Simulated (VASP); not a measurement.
VASP runs on Pr (space group P6_3/mmc) share one base input (PBE GGA, plane waves, VASP's PBE PAW potentials (set 64)) and change the settings named in each case.

### KPOINTS
```
Regular mesh
0
G
  14 14 8
0 0 0
```

INCAR:
```
SYSTEM = Pr
PREC = Accurate
ENCUT = 300
EDIFF = 1E-6
NELM = 100
ALGO = Normal
LREAL = .FALSE.
LASPH = .TRUE.
ISMEAR = -1
SIGMA = 0.1
GGA = PE
LMAXMIX = 6
LWAVE = .FALSE.
LCHARG = .FALSE.
ISIF = 2
ISPIN = 2
MAGMOM = 2.0 2.0
LORBIT = 11
```

File POSCAR:
```
Pr
1
    3.6611180000     0.0000000000     0.0000000000
   -1.8305590000     3.1706210000     0.0000000000
    0.0000000000     0.0000000000     5.9441680000
Pr
2
Direct
  0.3333330000   0.6666670000   0.2500000000
  0.6666670000   0.3333330000   0.7500000000
```

POTCAR, in this order: Pr (PBE.64 set). Program: vasp_std.

```csv
change,E(σ→0) (eV/atom),pressure (GPa),moment (μB per two-atom cell),−TS (eV per two-atom cell)
base run,-5.4120,-2.27,5.80,-0.4522
"GGA = RP, IVDW = 13",-5.4683,-2.24,5.96,-0.4333
KPOINTS 25×25×14 Γ-centred mesh,-5.4124,-2.30,5.80,-0.4515
"KPOINTS 8×8×5 Γ-centred mesh shifted by (0.5, 0.5, 0.5)",-5.4115,-2.23,5.76,-0.4522
SIGMA = 0.05,-5.3935,-1.65,5.70,-0.1442
MAGMOM = 0.1 0.1 (not converged),-4.8730,-0.46,0.09,-0.5510
```
 Energies of different potentials or functionals have different zeros.  At 300 eV the pressure can carry a Pulay error.

Left out are runs that ran out of time, are held back, or changed the cell or the kind of run, fixed moments of cells without a moment, rows past the twelfth, gaps on odd meshes, pressures of charged cells and columns that move by less than the noise.

The structure was generated: Pr was put into an ordered model structure, which need not be its known phase. The cell was not relaxed at this level. The 4f electrons are treated as valence in plain GGA, without a Hubbard U or spin–orbit coupling, which describes their localisation poorly. Only parallel starting moments were tried. VASP warned that the highest band is occupied, so more bands are needed.
